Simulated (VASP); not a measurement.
A run of VASP 6.6.1:

The input INCAR:

```
PREC = Accurate
ENCUT = 520
EDIFF = 1E-7
ISMEAR = 0
SIGMA = 0.1
LREAL = F
LASPH = T
NELM = 100
ALGO = Fast
ISIF = 2
LWAVE = F
LCHARG = F
LDIPOL = T
IDIPOL = 3
DIPOL = 0.5 0.5 0.500
GGA = PE
IVDW = 12
IBRION = 2
NSW = 60
EDIFFG = -0.01
```

The input KPOINTS:

```
Automatic mesh
0
Gamma
  15 15 1
```

Contents of POSCAR:

```
ReSe2
1.0
    3.3505011741      0.0000000000      0.0000000000
   -1.6752505871      2.9016191322      0.0000000000
    0.0000000000      0.0000000000     32.0000000000
Re Se
1 2
Direct
    0.0000000000      0.0000000000      0.5000000000
    0.3333333333      0.6666666667      0.5560545674
    0.6666666667      0.3333333333      0.4439454326
```

Potentials or basis: VASP PAW PBE potentials, release 64 (Re, Se).

Command:

```sh
$ cat potpaw_PBE.64/Re/POTCAR potpaw_PBE.64/Se/POTCAR > POTCAR
$ mpirun -np 1 vasp_std > vasp.out
```

Hardware: 1 thread of Intel(R) Xeon(R) 6975P-C (Granite Rapids), on a shared host.

Task: How long does it take, and how much memory?

Result: Wall time 5.8 min on 1 thread of Intel(R) Xeon(R) 6975P-C (Granite Rapids), on a shared host, peak memory 0.57 GiB. Counts: scf iterations 63, k points 27, ion steps 4.
